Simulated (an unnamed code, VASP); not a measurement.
# Cross-check of CaCd3F8 (random fluorite-type alloy of CaF2 and CdF2) between VASP and the unnamed code, part 2 of 2

Wanted: the spread between two codes on one cell, functional and k mesh. Of the first pair: The structure shown is the start of the unnamed-code relaxation below; VASP solves that cell, so the two are compared at the walk's first step.

VASP 6.6.1 and the unnamed code.

So far. Step 3 (VASP: single point, PBE, start cell, pair 1): The run ends at a pressure of 8.58 GPa, with forces up to 4.6 eV/Å.

## (6) VASP: single point, PBE, relaxed cell, pair 2

Level of this step: PBE; plane waves and PAW (Cd, F, Ca_sv) (VASP).

The same cell, functional, mesh and smearing now go to VASP, with its own data sets.

Contents of INCAR:

```
SYSTEM = CaCd3F8
PREC = Accurate
ENCUT = 600
EDIFF = 1E-06
NELM = 120
ISMEAR = -1
SIGMA = 0.025
LREAL = Auto
ALGO = Normal
GGA = PE
NBANDS = 480
LORBIT = 11
LWAVE = .FALSE.
LCHARG = .FALSE.
ISIF = 2
LASPH = .TRUE.
GGA_COMPAT = .FALSE.
EFERMI = MIDGAP
NCORE = 2
```

Contents of POSCAR:

```
CaCd3F8
1.0
   10.9801940000      0.0009400000     -0.0008710000
    0.0009400000     10.9800300000      0.0000690000
   -0.0008710000      0.0000690000     10.9800300000
Cd F Ca
24 64 8
Direct
    0.9989300000      0.9985700000      0.9993900000
    0.9994500000      0.2488600000      0.2496500000
    0.9995200000      0.9988300000      0.4998400000
    0.9997000000      0.2487400000      0.7495800000
    0.2495100000      0.2489300000      0.4995400000
    0.9997300000      0.4985800000      0.9995300000
    0.2495300000      0.4983300000      0.2495600000
    0.2497500000      0.7480300000      0.9991200000
    0.0002000000      0.4988000000      0.4995000000
    0.9996900000      0.7486500000      0.7495900000
    0.2495300000      0.4988100000      0.7495600000
    0.2495500000      0.7484800000      0.5001400000
    0.5004300000      0.9985000000      0.9994300000
    0.4999000000      0.2486600000      0.2494000000
    0.7497000000      0.9989500000      0.2494300000
    0.7496900000      0.2484100000      0.9998100000
    0.4999200000      0.9987600000      0.4998400000
    0.4996100000      0.2483900000      0.7498800000
    0.7497000000      0.9984700000      0.7498000000
    0.4997000000      0.4985400000      0.9996100000
    0.7500200000      0.4985500000      0.2490600000
    0.7497000000      0.7487800000      0.9993900000
    0.4997000000      0.7488700000      0.7498300000
    0.7500500000      0.7492700000      0.4997400000
    0.1246500000      0.1240400000      0.1250500000
    0.3746500000      0.3739600000      0.3746500000
    0.1247500000      0.3732900000      0.3743100000
    0.3750400000      0.1231400000      0.1243900000
    0.3745700000      0.1241700000      0.3744100000
    0.1245300000      0.3739600000      0.1243500000
[... 60 atom lines left out ...]
    0.2496800000      0.9985100000      0.7495400000
    0.9997300000      0.7485900000      0.2495900000
    0.7497800000      0.2486000000      0.4995000000
    0.4998300000      0.7486100000      0.2495700000
    0.4995400000      0.4987700000      0.4995400000
    0.7498000000      0.4988100000      0.7497600000
```

Contents of KPOINTS:

```
Automatic mesh
0
Gamma
1 1 1
0 0 0
```

The projector-augmented-wave data sets are Cd, F and Ca_sv (PBE family, release 64).

Run with:

```
$ mpirun -np 8 vasp_gam
```

What it wrote:

```text
[... set-up lines as in an earlier step ...]
 entering main loop
       N       E                     dE             d eps       ncg     rms          rms(c)
DAV:   1     0.129261855727E+05    0.12926E+05   -0.53639E+05   960   0.208E+03
DAV:   2     0.127497418990E+04   -0.11651E+05   -0.10801E+05  1072   0.594E+02
DAV:   3    -0.375639215264E+03   -0.16506E+04   -0.16029E+04  1040   0.229E+02
DAV:   4    -0.456182808296E+03   -0.80544E+02   -0.79971E+02  1112   0.498E+01
[...]
DAV:  18    -0.400207229406E+03    0.59480E-05   -0.42440E-05  1088   0.220E-02    0.153E-02
DAV:  19    -0.400207230657E+03   -0.12510E-05   -0.18134E-05  1152   0.113E-02    0.892E-03
DAV:  20    -0.400207229778E+03    0.87892E-06   -0.21959E-06   656   0.501E-03
   1 F= -.40020723E+03 E0= -.40020723E+03  d E =0.000000E+00
```

Hardware: 8 MPI ranks of Intel Xeon 6975P-C (Granite Rapids), shared host.

Parts of OUTCAR (step 6):

```text
  Total        2.6544316      2.6698286      2.6654681      0.0087747      0.0026243      0.0173174
  in kB        3.2126622      3.2312972      3.2260196      0.0106201      0.0031762      0.0209592
  external PRESSURE =       3.2233263 kB  Pullay stress =       0.0000000 kB

 POSITION                                       TOTAL-FORCE (eV/Angst)
 -----------------------------------------------------------------------------------
     10.96851     10.96534     10.97253        -0.000241     -0.001394      0.000762
     10.97417      2.73345      2.74031        -0.000782      0.000672     -0.002007
     10.97543     10.96816      5.48746        -0.001631     -0.006169      0.001032
     10.97648      2.73216      8.22956        -0.000212      0.000216     -0.001571
      2.73947      2.73353      5.48476        -0.000831     -0.001643     -0.001546
     10.97683      5.47543     10.97403         0.000813     -0.004921      0.000183
      2.74014      5.47193      2.73999         0.002256     -0.002738      0.000435
      2.74214      8.21370     10.97020        -0.002098      0.001430     -0.001493
      0.00223      5.47687      5.48456         0.000061     -0.005321     -0.002103
     10.97684      8.22119      8.22970        -0.000193      0.002297     -0.001747
      2.73970      5.47724      8.23001         0.000542     -0.003524      0.000114
[...]
4.11429      1.35500      6.85550        -0.008457     -0.003482      0.008162
      4.11221      1.35941      9.60040        -0.013366     -0.001150      0.000999
[...]
-----------------------------------------------------------------------------------
    total drift:                                0.015325     -0.025460      0.013274

  FREE ENERGIE OF THE ION-ELECTRON SYSTEM (eV)
  ---------------------------------------------------
  free  energy   TOTEN  =      -400.2072297784 eV

  energy  without entropy=     -400.2072297784  energy(sigma->0) =     -400.20722978

[... 1 part as in an earlier step ...]

[... 2 further parts left out ...]
[key lines of the parts left out:]
E-fermi :   0.2378
```

The run ends at a pressure of 0.32 GPa, with forces up to 0.015 eV/Å.

## (7) Differences

What differs besides the data sets and the points named for the pairs above, as far as they apply: the data sets hold 1008 valence electrons in the unnamed code (on its default PAW (the set named soft_2) files) and 816 in VASP; the cutoff is 420 eV in the unnamed code and 600 eV in VASP (PREC = Accurate, projectors in real space). Total energies have different zeros and are not compared.

The two programs side by side:

```
              quantity  unnamed  VASP  difference
        pressure (GPa)    0.04   0.32       -0.28
gap on the k mesh (eV)   3.494  3.469      +0.025
```

The largest component of a force difference here is 15 meV/Å. A gap on the mesh is an upper bound, since the band edges may lie between its points.

## (8) Results

```json
{
 "r.m.s. force difference (single point, PBE, start cell, pair 1)": "5.8 % of the r.m.s. force",
 "difference in gap on the k mesh (single point, PBE, relaxed cell, pair 2)": "0.025 eV"
}
```

**Reading.** The r.m.s. force difference is 5.8 % of the r.m.s. force (single point, PBE, start cell, pair 1), beyond the 3 % picked in this series as the mark of a large difference. The data sets hold unlike numbers of valence electrons (1008 in the unnamed code and 816 in VASP), so part of the differences may come from the potentials. What causes the difference of the single point, PBE, start cell, pair 1 pair stays open here. How closely two codes agree says nothing of how well the functional describes the real material.

[Lines on the potential files, build, host, timing and source positions are cut from VASP's logs without a mark.]

[Logs are printed without paths, hosts, clocks, repeated set-up lines and the standing remarks that a program may print on its own settings, such as how far it seeks lower states.]

[Hosts, paths, dates, database ids (printed as entryN), source tags and the programs' standing remarks are cut or masked in the printed files.]

[VASP runs that did not converge can be left out without a line of their own.]
